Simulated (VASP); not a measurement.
Data:

```
CELL_PARAMETERS angstrom
      4.29014     0.00000     0.00000
     -2.14507     3.71537     0.00000
      0.00000     0.00000     6.92088
ATOMIC_POSITIONS crystal
  Te 0.00000 0.00000 0.00000
  Na 0.33333 0.66667 0.25200
  Na 0.66667 0.33333 0.74800
```

Calculation: PBE GGA, VASP's PBE PAW potentials (set 64) (plane waves; VASP). Numerical set-up: 400 eV cut-off, 5×5×3 Γ-centred mesh, Gaussian smearing of 0.050 eV, potentials Te Na_pv.

Energy and stress use the plane-wave basis of the starting cell.

Question: The ions, cell shape and volume are relaxed. What does this cell relax into?

Answer: 
```
CELL_PARAMETERS angstrom
      4.99380     0.00000     0.00000
     -2.49690     4.32476     0.00000
      0.00000     0.00000     5.30223
ATOMIC_POSITIONS crystal
  Te 0.00000 0.00000 0.00000
  Na 0.33333 0.66667 0.20240
  Na 0.66667 0.33333 0.79760
```
Space group P-3m1 (164), at a tolerance of 0.03 Å.

Question: How do energy and volume change from the first to the last step?

Answer: The energy (σ→0) changes by -271.1 meV/atom and the volume by +3.8 %, in 21 ionic steps.

The structure was generated: Na2Te was put into the CdI2 type (P-3m1), which need not be its known phase. This run relaxes it. Symmetry was kept, so distortions that lower it aren't found.
